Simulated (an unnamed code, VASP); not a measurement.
# TeO2 (tellurite glass TeO2) in two plane-wave programs, part 2 of 2

One calculation is typed for both programs; each brings its own data sets. How far apart do they land? Of the first pair: The structure shown is the start of the unnamed-code relaxation below; VASP solves that cell, so the two are compared at the walk's first step.

VASP 6.6.1 and the unnamed code.

So far: Set-up; the unnamed code: relaxation, LDA.

**3. VASP: single point, LDA, start cell, pair 1**

Level of this step: LDA; plane waves and PAW (Te, O) (VASP).

The same cell, functional (in two slightly different forms), mesh and smearing now go to VASP, with its own data sets.

Lines of VASP's logs that name or quote its potential files are left out.

Contents of INCAR:

```
SYSTEM = TeO2
PREC = Accurate
ENCUT = 520
EDIFF = 1E-06
NELM = 120
ISMEAR = -1
SIGMA = 0.05
LREAL = Auto
ALGO = Normal
GGA = PW92
NBANDS = 192
LORBIT = 11
LWAVE = .FALSE.
LCHARG = .FALSE.
ISIF = 2
LASPH = .TRUE.
GGA_COMPAT = .FALSE.
EFERMI = MIDGAP
NCORE = 2
```

Contents of POSCAR:

```
TeO2
1.0
    9.5889700000      0.0000000000      0.0000000000
    0.0000000000      9.9406500000      0.0000000000
    0.0000000000      0.0000000000     10.1083200000
Te O
17 34
Direct
    0.5730751061      0.1913758155      0.1987075993
    0.8111090138      0.2983305921      0.5755160106
    0.4838371587      0.2409399788      0.6135539833
    0.2567846182      0.7841740731      0.3081323108
    0.5455434734      0.6882044937      0.4384408092
    0.1999067679      0.1032326860      0.4645381231
    0.1080720870      0.2694190018      0.8081560536
    0.2955583342      0.4556341889      0.0621962898
    0.9534600692      0.8380035511      0.5094516201
    0.4141737851      0.0202501848      0.9302040299
    0.6340514153      0.8756872036      0.7388369185
    0.6989697538      0.7569223341      0.1535665669
    0.1668688086      0.4483610227      0.4762809250
    0.9522086314      0.5840463149      0.9450630768
    0.7687582712      0.2470160402      0.9389789797
    0.5978014323      0.5613315025      0.8755262991
    0.2030666485      0.7401326875      0.7451485509
    0.6012428864      0.9198191265      0.9303821011
    0.7582983365      0.1621423146      0.1209004068
    0.9618447028      0.0073838230      0.4368084904
    0.3470758590      0.7794862509      0.4776065657
    0.4953921016      0.7691851136      0.2696095889
    0.5833264678      0.3770075397      0.5252999509
    0.9601552617      0.1859938736      0.9240506830
    0.7907001482      0.3813935708      0.7429721259
    0.8850689907      0.6801768496      0.0981567659
    0.6862780883      0.1468314446      0.6134451620
    0.1324542678      0.5911484661      0.6451912880
    0.2146007340      0.1202235266      0.7760142140
    0.0660759185      0.7406859712      0.3833871504
    0.4156337959      0.1388943379      0.4645381231
    0.9916393523      0.2213939732      0.6294023141
    0.1054857821      0.8758682782      0.6347246625
    0.7307667038      0.6669885772      0.3203499691
    0.7705311415      0.6688194434      0.8539994777
    0.3661707149      0.5375000629      0.9026821470
    0.2314117158      0.9829638907      0.3137415515
    0.2244036638      0.2949002329      0.9869196860
    0.4795822700      0.0363155327      0.1384898776
    0.6342912742      0.8326719078      0.5261210567
    0.5266884764      0.7028111844      0.7542796429
    0.1695594000      0.2595101930      0.3606336167
    0.3006058002      0.8758682782      0.9567366288
    0.2863081228      0.3556709068      0.5993973281
    0.0464074869      0.7457661219      0.8645551387
    0.5801665872      0.6290031336      0.0592482232
    0.1234022007      0.5571869043      0.0708030612
    0.4646693023      0.9743024852      0.7183389525
    0.2890300001      0.5359911072      0.3612667585
    0.7906688622      0.4202542087      0.0108722320
    0.5172505493      0.3108951628      0.0654312487
```

Contents of KPOINTS:

```
Automatic mesh
0
Gamma
1 1 1
0 0 0
```

The projector-augmented-wave data sets are Te and O (LDA family, release 64).

Launch:

```
> mpirun -np 8 vasp_gam
```

Numbers of over 12 decimals in the logs are rounded to 6 here.

The log of the run:

```text
[banner, memory and clock lines left out]
running    8 mpi-ranks, on    1 nodes
[...]
|                                                                             |
|               ----> ADVICE to this user running VASP <----                  |
|                                                                             |
|     You enforced a specific xc type in the INCAR file but a different       |
|     [... a line on the potential file left out ...]
|     I HOPE YOU KNOW WHAT YOU ARE DOING!                                     |
|                                                                             |

 LDA part: xc-table for (Slater(with rela. corr.)+PW92), standard interpolation
 POSCAR, INCAR and KPOINTS ok, starting setup
[...]
entering main loop
       N       E                     dE             d eps       ncg     rms          rms(c)
DAV:   1     0.297999353745E+04    0.29800E+04   -0.16489E+05   392   0.151E+03
DAV:   2    -0.311696060123E+02   -0.30112E+04   -0.28632E+04   504   0.332E+02
DAV:   3    -0.360968452684E+03   -0.32980E+03   -0.32517E+03   432   0.121E+02
DAV:   4    -0.372258577885E+03   -0.11290E+02   -0.11224E+02   512   0.220E+01
[...]
DAV:  17    -0.305114013961E+03   -0.90681E-05   -0.36338E-05   448   0.170E-02    0.134E-01
DAV:  18    -0.305114016996E+03   -0.30348E-05   -0.16119E-05   472   0.982E-03    0.380E-02
DAV:  19    -0.305114017954E+03   -0.95840E-06   -0.65350E-06   416   0.701E-03
   1 F= -.30511402E+03 E0= -.30511402E+03  d E =-.195326E-10
```

Hardware: 8 MPI ranks of Intel Xeon Platinum 8559C (Emerald Rapids), shared host.

OUTCAR, selected parts (step 3):

```text
  Total      -36.6283588    -33.1895520    -33.8992896      2.0486557      2.0208324     -0.3609515
  in kB      -60.9063141    -55.1882023    -56.3683672      3.4065427      3.3602776     -0.6001969
  external PRESSURE =     -57.4876279 kB  Pullay stress =       0.0000000 kB

 POSITION                                       TOTAL-FORCE (eV/Angst)
 -----------------------------------------------------------------------------------
      5.49520      1.90240      2.00860         0.002251     -0.192114     -0.576926
      7.77770      2.96560      5.81750        -0.142263     -0.285992      0.596568
      4.63950      2.39510      6.20200         0.018908     -0.076475     -0.504600
      2.46230      7.79520      3.11470         0.048715      0.145288      0.502644
      5.23120      6.84120      4.43190        -0.007163      0.534120     -0.226221
      1.91690      1.02620      4.69570         0.143355      0.075096     -0.351830
      1.03630      2.67820      8.16910        -0.012376     -0.405651      0.139408
      2.83410      4.52930      0.62870        -0.159296      0.001475     -0.426375
      9.14270      8.33030      5.14970         0.493019      0.201600     -0.161618
      3.97150      0.20130      9.40280         0.094797     -0.417857      0.001405
      6.07990      8.70490      7.46840        -0.552098     -0.168865      0.022213
      6.70240      7.52430      1.55230        -0.134718     -0.573776      0.026177
      1.60010      4.45700      4.81440         0.473534     -0.074821      0.128196
      9.13070      5.80580      9.55300        -0.104347      0.417928      0.311816
[...]
-----------------------------------------------------------------------------------
    total drift:                                0.006877     -0.000963     -0.020338

  FREE ENERGIE OF THE ION-ELECTRON SYSTEM (eV)
  ---------------------------------------------------
  free  energy   TOTEN  =      -305.1140179544 eV

  energy  without entropy=     -305.1140179544  energy(sigma->0) =     -305.11401795

[... 3 further parts left out ...]
[key lines of the parts left out:]
E-fermi :   3.5201
```

The run ends at a pressure of -5.75 GPa, with forces up to 0.68 eV/Å.

**4. Differences**

Known differences besides the potentials themselves: the data sets hold 476 valence electrons in the unnamed code (on its default PAW (the set named soft_2) files) and 306 in VASP; the cutoff is 420 eV in the unnamed code and 520 eV in VASP (PREC = Accurate, projectors in real space); VASP's log shows a relativistic correction to its local exchange, the unnamed code's none. Total energies have different zeros and are not compared.

Forces on 8 of the 51 atoms, those with the largest forces and the largest differences (eV/Å; atoms numbered as in POSCAR):

```csv
atom,"unnamed code x, y, z","VASP x, y, z"
Te1,"-0.037, -0.205, -0.726","0.002, -0.192, -0.577"
Te2,"-0.161, -0.313, 0.721","-0.142, -0.286, 0.597"
Te5,"0.010, 0.637, -0.239","-0.007, 0.534, -0.226"
Te9,"0.594, 0.311, -0.239","0.493, 0.202, -0.162"
Te10,"0.024, -0.564, 0.024","0.095, -0.418, 0.001"
Te11,"-0.653, -0.170, 0.059","-0.552, -0.169, 0.022"
Te12,"-0.127, -0.668, 0.031","-0.135, -0.574, 0.026"
Te15,"0.450, 0.291, 0.380","0.376, 0.226, 0.318"
```

The forces differ by 52 meV/Å r.m.s., which is 20.0 % of the r.m.s. force of 0.260 eV/Å (both taken over all components).

**5. The unnamed code: relaxation, LDA**

This run makes the geometry at which the two programs are then compared. The cell compared in this pair holds 805.40 Å³, against 963.53 Å³ for the pair before.

The structure compared here is the end of the unnamed-code relaxation.

This is the run of step 2 again, met here at its other cell.

**6. VASP: single point, LDA, cell relaxed in part, pair 2**

The same cell, functional (in two slightly different forms), mesh and smearing now go to VASP, with its own data sets.

INCAR: that of step 3 with these lines changed.

```diff
@@ -2,3 +2,3 @@
 PREC = Accurate
-ENCUT = 520
+ENCUT = 600
 EDIFF = 1E-06
```

Contents of POSCAR:

```
TeO2
1.0
    9.1736150000      0.0000000000      0.0000000000
    0.0000000000      9.3196660000      0.0000000000
    0.0000000000      0.0000000000      9.4204240000
Te O
17 34
Direct
    0.6017900000      0.1836700000      0.2348900000
    0.8095200000      0.2990900000      0.5570300000
    0.4781200000      0.2326100000      0.6235800000
    0.2445300000      0.7840400000      0.2789600000
    0.5235400000      0.6897200000      0.4504200000
    0.1839300000      0.1031700000      0.4482300000
    0.1163300000      0.2637100000      0.8050300000
    0.3054700000      0.4394200000      0.0808500000
    0.9228900000      0.8378700000      0.4919100000
    0.4202500000      0.0277000000      0.9534000000
    0.6498600000      0.8779100000      0.7411900000
    0.6981300000      0.7637400000      0.1555800000
    0.1529900000      0.4604900000      0.4784400000
    0.9614300000      0.5830400000      0.9377300000
    0.7718900000      0.2332500000      0.9385600000
    0.5947100000      0.5480600000      0.8668000000
    0.2030500000      0.7781000000      0.7400800000
    0.6105600000      0.9154500000      0.9468400000
    0.7785400000      0.1446400000      0.1281700000
    0.9375600000      0.0165800000      0.4096300000
    0.3261400000      0.8025300000      0.4696900000
    0.4822900000      0.7573300000      0.2622200000
    0.5889600000      0.3831600000      0.5351600000
    0.9628100000      0.1580300000      0.9077300000
    0.8109800000      0.3791000000      0.7391800000
    0.8863100000      0.6802600000      0.0997000000
    0.6894900000      0.1374800000      0.6088800000
    0.1395300000      0.6043900000      0.6511400000
    0.2317800000      0.1064600000      0.7678000000
    0.0495600000      0.7348900000      0.3696800000
    0.4158000000      0.1419300000      0.4548200000
    0.0085100000      0.2247400000      0.6082000000
    0.0733300000      0.8955600000      0.6265600000
    0.7253500000      0.6693100000      0.3376900000
    0.7703300000      0.6719600000      0.8396100000
    0.3713700000      0.5166800000      0.9026500000
    0.2114100000      0.9922200000      0.2775500000
    0.2318000000      0.2695700000      0.9997500000
    0.4965400000      0.0256900000      0.1730200000
    0.6179600000      0.8542800000      0.5238500000
    0.5196400000      0.7048800000      0.7473300000
    0.1657100000      0.2765100000      0.3451200000
    0.3064100000      0.8710100000      0.9814000000
    0.2789600000      0.3550700000      0.6043600000
    0.0525900000      0.7658700000      0.8773600000
    0.5827300000      0.6208600000      0.0582500000
    0.1262700000      0.5468500000      0.0797300000
    0.4738000000      0.9893800000      0.7323300000
    0.2902200000      0.5481100000      0.3611000000
    0.8067200000      0.4144800000      0.0154000000
    0.5320500000      0.3072200000      0.0940900000
```

KPOINTS is that of step 3.

Launch:

```
> mpirun -np 8 vasp_gam
```

The log of the run:

```text
[banner, memory and clock lines left out]
running    8 mpi-ranks, on    1 nodes
[...]
[... a notice as in an earlier step ...]

 LDA part: xc-table for (Slater(with rela. corr.)+PW92), standard interpolation
 POSCAR, INCAR and KPOINTS ok, starting setup
[...]
entering main loop
       N       E                     dE             d eps       ncg     rms          rms(c)
DAV:   1     0.314645374028E+04    0.31465E+04   -0.18335E+05   392   0.172E+03
DAV:   2    -0.357576979027E+02   -0.31822E+04   -0.30238E+04   496   0.358E+02
DAV:   3    -0.361925021309E+03   -0.32617E+03   -0.32147E+03   432   0.123E+02
DAV:   4    -0.372239471898E+03   -0.10314E+02   -0.10233E+02   488   0.218E+01
[...]
DAV:  16    -0.307220633613E+03   -0.15366E-04   -0.39535E-05   472   0.195E-02    0.279E-01
DAV:  17    -0.307220625247E+03    0.83660E-05   -0.23462E-05   440   0.130E-02    0.118E-01
DAV:  18    -0.307220624248E+03    0.99943E-06   -0.68436E-06   432   0.618E-03
   1 F= -.30722062E+03 E0= -.30722062E+03  d E =-.747778E-10
```

Hardware: 8 MPI ranks of Intel Xeon Platinum 8559C (Emerald Rapids), shared host.

Parts of OUTCAR (step 6):

```text
  Total       -0.4028528      0.1244913     -0.3227318      0.6444132      5.0779146     -3.4592141
  in kB       -0.8013933      0.2476500     -0.6420088      1.2819282     10.1014721     -6.8813986
  external PRESSURE =      -0.3985840 kB  Pullay stress =       0.0000000 kB

 POSITION                                       TOTAL-FORCE (eV/Angst)
 -----------------------------------------------------------------------------------
      5.52059      1.71174      2.21276         0.060869      0.039331      0.154918
      7.42622      2.78742      5.24746         0.045525      0.019903     -0.151890
      4.38609      2.16785      5.87439        -0.031471     -0.012383      0.126661
      2.24322      7.30699      2.62792        -0.001233     -0.090881     -0.068142
      4.80275      6.42796      4.24315        -0.009387     -0.136934      0.010046
      1.68730      0.96151      4.22252        -0.032430     -0.038322      0.100743
      1.06717      2.45769      7.58372        -0.025832      0.153996      0.009984
      2.80226      4.09525      0.76164         0.080327      0.051072      0.149891
      8.46624      7.80867      4.63400        -0.106922     -0.078988      0.104648
      3.85521      0.25815      8.98143         0.073668      0.176925     -0.020607
      5.96157      8.18183      6.98232         0.089573     -0.015282     -0.026104
      6.40438      7.11780      1.46563        -0.005164      0.096349      0.035572
      1.40347      4.29161      4.50711        -0.150997     -0.000045      0.028979
      8.81979      5.43374      8.83381         0.017291     -0.080680     -0.023883
[...]
-----------------------------------------------------------------------------------
    total drift:                               -0.025262     -0.021861      0.067437

  FREE ENERGIE OF THE ION-ELECTRON SYSTEM (eV)
  ---------------------------------------------------
  free  energy   TOTEN  =      -307.2206242477 eV

  energy  without entropy=     -307.2206242476  energy(sigma->0) =     -307.22062425

[... 1 part as in an earlier step ...]

[... 2 further parts left out ...]
[key lines of the parts left out:]
E-fermi :   5.3852
```

The run ends at a pressure of -0.04 GPa, with forces up to 0.19 eV/Å.

**7. Comparison**

What differs besides the data sets and the points named for the pairs above, as far as they apply: the data sets hold 476 valence electrons in the unnamed code (on its default PAW (the set named soft_2) files) and 306 in VASP; the cutoff is 420 eV in the unnamed code and 600 eV in VASP (PREC = Accurate, projectors in real space). Total energies have different zeros and are not compared.

The two programs side by side:

```csv
quantity,unnamed code,VASP,difference
pressure (GPa),0.03,-0.04,+0.07
gap on the k mesh (eV),2.522,2.498,+0.024
```

Forces on 8 of the 51 atoms, those with the largest forces and the largest differences (eV/Å; atoms numbered as in POSCAR):

```csv
atom,"unnamed code x, y, z","VASP x, y, z"
Te1,"0.006, 0.004, 0.005","0.061, 0.039, 0.155"
Te2,"0.000, -0.009, -0.003","0.046, 0.020, -0.152"
Te7,"0.009, 0.005, 0.006","-0.026, 0.154, 0.010"
Te8,"-0.002, 0.000, 0.020","0.080, 0.051, 0.150"
Te9,"0.010, 0.010, 0.007","-0.107, -0.079, 0.105"
Te10,"0.011, 0.006, -0.006","0.074, 0.177, -0.021"
Te13,"0.012, 0.013, -0.011","-0.151, 0.000, 0.029"
O43,"-0.004, -0.006, 0.008","-0.077, -0.134, 0.023"
```

The forces differ by 56 meV/Å r.m.s., where the r.m.s. force is 0.007 eV/Å in the unnamed code and 0.057 eV/Å in VASP: the atoms lie near their places of rest in the unnamed code, so a percentage would say little (all taken over all components). A gap on the mesh is an upper bound, since the band edges may lie between its points. VASP's last cycles still show a density residual of 1e-02, so its state may not be settled.

**8. Summary of results**

```json
{
  "r.m.s. force difference (single point, LDA, start cell, pair 1)": "20 % of the r.m.s. force",
  "r.m.s. force difference (single point, LDA, cell relaxed in part, pair 2)": "56 meV/Å"
}
```

The r.m.s. force difference is 20 % of the r.m.s. force (single point, LDA, start cell, pair 1), beyond the 3 % picked in this series as the mark of a large difference. The data sets hold unlike numbers of valence electrons (476 in the unnamed code and 306 in VASP), so part of the differences may come from the potentials. What causes the difference of the single point, LDA, start cell, pair 1 pair stays open here. What causes the difference of the single point, LDA, cell relaxed in part, pair 2 pair stays open here. How closely two codes agree says nothing of how well the functional describes the real material.

[Lines on the potential files, build, host, timing and source positions are cut from VASP's logs without a mark.]

[Logs are printed without paths, hosts, clocks, repeated set-up lines and the standing remarks that a program may print on its own settings, such as how far it seeks lower states.]

[Hosts, paths, dates, database ids (printed as entryN), source tags and the programs' standing remarks are cut or masked in the printed files.]

[VASP runs that did not converge can be left out without a line of their own.]
